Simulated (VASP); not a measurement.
Input:

```
SrZn2Sb2
1.0
    4.51286     0.00000     0.00000
   -2.25643     3.90825     0.00000
    0.00000     0.00000     7.73990
Sr Zn Sb
1 2 2
Direct
  0.00000   0.00000   0.00000
  0.66667   0.33333   0.36615
  0.33333   0.66667   0.63385
  0.33333   0.66667   0.27203
  0.66667   0.33333   0.72797
```

Calculation: PBE GGA + U (Dudarev), VASP's PBE PAW potentials (set 64) (plane waves; VASP 6.6.1). Numerical set-up: 400 eV cut-off, 7×7×4 Γ-centred mesh, first-order Methfessel-Paxton smearing of 0.10 eV, potentials Sr_sv Zn Sb, U − J: Zn 1.00 eV.

Question: Which forces act on the atoms, in eV/Å?

Answer: 
```
atom     Fx     Fy      Fz
----  -----  -----  ------
Sr1   0.000  0.000   0.000
Zn2   0.000  0.000  -0.004
Zn3   0.000  0.000   0.004
Sb4   0.000  0.000  -0.101
Sb5   0.000  0.000   0.101
```

Question: Give the stress tensor in GPa (positive for a compressed cell).

Answer: 
```
1.26  0.00  0.00
0.00  1.26  0.00
0.00  0.00  0.60
```
The pressure is its mean diagonal, 1.04 GPa.

The structure comes from a computed database's SrZn2Sb2 entry (P-3m1); how it stands against other phases isn't given here. The cell was not relaxed at this level. The run is one of a series of settings (LDAU = .TRUE., LDAUJ = 0 0 0, LDAUL = -1 2 -1, LDAUTYPE = 2, LDAUU = 0 1.0 0 against the base run), some of them coarse on purpose.
